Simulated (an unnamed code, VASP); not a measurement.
# Cross-check of CuF between VASP and the unnamed code, part 2 of 2

Wanted: the spread between two codes on one cell, functional and k mesh. The cell is generated by rule, not measured, and may not be a known phase. The cell is taken from a series of runs on this material, whose earlier steps may have relaxed or scaled it; both programs get it as it stands.

VASP 6.6.1 and the unnamed code.

So far. Step 2 (unnamed code: single point, r2SCAN): The run ends at a pressure of 0.60 GPa, with forces up to 0.12 eV/Å.

## Step 5: VASP: single point, r2SCAN

Level of this step: r2SCAN, no spin polarisation; plane waves and PAW (Cu, F); invented cell (VASP).

With cell and atoms fixed, the geometry can't cause a difference; cores, projectors, grids and the points listed under the comparison can.

INCAR

```
SYSTEM = CuF
PREC = Accurate
ENCUT = 660
EDIFF = 1E-06
NELM = 120
ISMEAR = 1
SIGMA = 0.15
LREAL = .FALSE.
ALGO = Normal
METAGGA = R2SCAN
LASPH = .TRUE.
NBANDS = 44
LORBIT = 11
LWAVE = .FALSE.
LCHARG = .FALSE.
ISIF = 2
GGA_COMPAT = .FALSE.
LMIXTAU = .TRUE.
KPAR = 2
```

POSCAR

```
CuF
1.0
   -2.7384665451      0.0000000000      0.0000000000
    0.0000000000      0.0000000000     -5.4769330902
    0.0000000000     -5.4769330902     -2.7384665451
Cu F
4 4
Direct
    0.0000000000      0.7500000000      0.5000000000
    0.0000000000      0.2500000000      0.5000000000
    0.0000000000      0.5000000000      0.0000000000
    0.0000000000      0.0000000000      0.0000000000
    0.4196630682      0.6250000000      0.2500000000
    0.5803369318      0.1250000000      0.2500000000
    0.5803369318      0.3750000000      0.7500000000
    0.4196630682      0.8750000000      0.7500000000
```

KPOINTS

```
Automatic mesh
0
Gamma
12 6 6
0 0 0
```

PAW data sets: Cu and F (PBE family, release 64).

Started as:

```console
mpirun -np 2 vasp_std
```

Numbers of over 12 decimals in the logs are rounded to 6 here.

Log:

```text
[banner, memory and clock lines left out]
running    2 mpi-ranks, on    1 nodes
[...]
[... a notice as in an earlier step ...]

 LDA part: xc-table for (None), standard interpolation
 POSCAR, INCAR and KPOINTS ok, starting setup
[...]
entering main loop
       N       E                     dE             d eps       ncg     rms          rms(c)
DAV:   1     0.987864336259E+03    0.98786E+03   -0.39990E+04  8268   0.322E+03
DAV:   2     0.134081470520E+03   -0.85378E+03   -0.81355E+03  8064   0.674E+02
DAV:   3    -0.651986031509E+02   -0.19928E+03   -0.19165E+03  9672   0.320E+02
DAV:   4    -0.821502637096E+02   -0.16952E+02   -0.16468E+02 12280   0.101E+02
[...]
DAV:  19    -0.630803273884E+02   -0.20135E-04   -0.77268E-06  9124   0.338E-02    0.110E-03
DAV:  20    -0.630803287032E+02   -0.13148E-05   -0.16078E-06  5528   0.153E-02    0.123E-03
DAV:  21    -0.630803288425E+02   -0.13931E-06   -0.32600E-07  4564   0.899E-03
   1 F= -.63080329E+02 E0= -.63091598E+02  d E =0.338078E-01
```

OUTCAR, selected parts (step 5):

```text
  Total        0.7287932      0.7218595      0.6837601      0.0000000      0.0000000      0.0000000
  in kB       14.2145331     14.0792965     13.3361974      0.0000000      0.0000000      0.0000000
  external PRESSURE =      13.8766757 kB  Pullay stress =       0.0000000 kB

 POSITION                                       TOTAL-FORCE (eV/Angst)
 -----------------------------------------------------------------------------------
      0.00000     -2.73847     -5.47693        -0.000000      0.000000     -0.000000
      0.00000     -2.73847     -2.73847         0.000000      0.000000      0.000000
      0.00000      0.00000     -2.73847         0.000000      0.000000     -0.000000
      0.00000      0.00000      0.00000         0.000000      0.000000     -0.000000
     -1.14923     -1.36923     -4.10770         0.143136      0.019786     -0.000000
     -1.58923     -1.36923     -1.36923        -0.143136      0.019786     -0.000000
     -1.58923     -4.10770     -4.10770        -0.143136     -0.019786      0.000000
     -1.14923     -4.10770     -6.84617         0.143136     -0.019786      0.000000
 -----------------------------------------------------------------------------------
    total drift:                               -0.000000     -0.000000     -0.000000

  FREE ENERGIE OF THE ION-ELECTRON SYSTEM (eV)
  ---------------------------------------------------
  free  energy   TOTEN  =       -63.0803288425 eV

  energy  without entropy=      -63.1141366096  energy(sigma->0) =      -63.09159810

[... 2 parts as in an earlier step ...]

[... 1 further part left out ...]
[key lines of the parts left out:]
E-fermi :   4.9299
```

The run ends at a pressure of 1.39 GPa, with forces up to 0.14 eV/Å.

## Step 6: unnamed code: single point, r2SCAN

The same cell, functional, mesh and smearing now go to the unnamed code, which takes its cutoff from its data sets.

The cell is taken from a series of runs on this material, whose earlier steps may have relaxed or scaled it; both programs get it as it stands.

input.yaml

```yaml
crystal:
  lattice:
    - [-2.7384665451, 0.0, 0.0]
    - [0.0, 0.0, -5.4769330902]
    - [0.0, -5.4769330902, -2.7384665451]
  atoms:
    - { symbol: Cu, position: [0.0, 0.75, 0.5] }
    - { symbol: Cu, position: [0.0, 0.25, 0.5] }
    - { symbol: Cu, position: [0.0, 0.5, 1.0] }
    - { symbol: Cu, position: [0.0, 1.0, 1.0] }
    - { symbol: F, position: [0.4196630682, 0.625, 0.25] }
    - { symbol: F, position: [0.5803369318, 0.125, 0.25] }
    - { symbol: F, position: [0.5803369318, 0.375, 0.75] }
    - { symbol: F, position: [0.4196630682, 0.875, 0.75] }
kpoints:
  mp_grid: { grid: [12, 6, 6] }
hamiltonian:
  xc: r2scan
scf:
  occupations: { method: methfessel_paxton, width: 0.15 }
output:
  forces: true
  stress: true
  eigenvalues: true
```

Started as:

```console
dft run input.yaml --threads 4 --pin off --max-ram 7168MiB --backend cpu --events-out ev --progress --plain --runs-dir out
```

Log:

```text
[...]
Crystal: 8 atoms, lattice volume = 82.145 Å³
Basis set: ecut = 500 eV, 2031 PW (Γ), exchange–correlation on 80×160×180 points (64 copies of the dense FFT grid, shifted against one another)
Bands: 63, of which v1, the nominal top of the filled ones, is band 52 counted from 1 (51 counted from 0)
Symmetry: 8 space group operations
[...]
k-points: 91 of 432
[...]
k-point 0: bands = [... 48 lower, 11.0496, 11.0742, 11.0878, 11.1595, 11.2797, 16.1981, 16.5730, 16.5748, ... 7 higher]
  k-point 1: bands = [... 48 lower, 11.0338, 11.0506, 11.1697, 11.1835, 11.2561, 14.8603, 16.5975, 16.6224, ... 7 higher]
  k-point 2: bands = [... 48 lower, 11.0487, 11.1952, 11.2226, 11.3080, 11.3638, 13.4951, 16.4421, 16.6830, ... 7 higher]
  k-point 90: bands = [... 48 lower, 11.1834, 11.1957, 11.2896, 11.3454, 16.5709, 16.6319, 16.8804, 17.3211, ... 7 higher]
[key lines of the parts left out:]
SCF converged after 13 iterations
Free energy (F): -29759.611288 eV
Fermi energy:    11.369677 eV
P = ⅓ Tr σ = 1.5193 GPa (15.193 kbar)
```

Run time: 16 s. Hardware: 4 threads of Arm Neoverse V1, shared host.

The run ends at a pressure of 1.52 GPa, with forces up to 0.16 eV/Å.

## Step 7: Differences

The two programs side by side:

```
      quantity  unnamed  VASP  difference
pressure (GPa)    1.52  1.39       +0.13
```

Forces (eV/Å; atoms numbered as in POSCAR):

```
atom        unnamed x, y, z           VASP x, y, z
 Cu1    0.000, 0.000, 0.000    0.000, 0.000, 0.000
 Cu2    0.000, 0.000, 0.000    0.000, 0.000, 0.000
 Cu3    0.000, 0.000, 0.000    0.000, 0.000, 0.000
 Cu4    0.000, 0.000, 0.000    0.000, 0.000, 0.000
  F5    0.163, 0.020, 0.000    0.143, 0.020, 0.000
  F6   -0.163, 0.020, 0.000   -0.143, 0.020, 0.000
  F7  -0.163, -0.020, 0.000  -0.143, -0.020, 0.000
  F8   0.163, -0.020, 0.000   0.143, -0.020, 0.000
```

The forces differ by 8.1 meV/Å r.m.s., which is 13.7 % of the r.m.s. force of 0.06 eV/Å (both taken over all components).

## Step 8: Outcome

```yaml
r_m_s_force_difference_single_point_r2scan: 4.7 meV/Å
r_m_s_force_difference_single_point_r2scan: 8.1 meV/Å
```

The r.m.s. force difference is 8.1 meV/Å (single point, r2SCAN), within the 12 meV/Å picked in this series as the mark of a large difference. Differences of this kind measure data sets and numerical settings, not the functional's error against experiment.

[Lines on the potential files, build, host, timing and source positions are cut from VASP's logs without a mark.]

[Logs are printed without paths, hosts, clocks, repeated set-up lines and the standing remarks that a program may print on its own settings, such as how far it seeks lower states.]

[Hosts, paths, dates, database ids (printed as entryN), source tags and the programs' standing remarks are cut or masked in the printed files.]
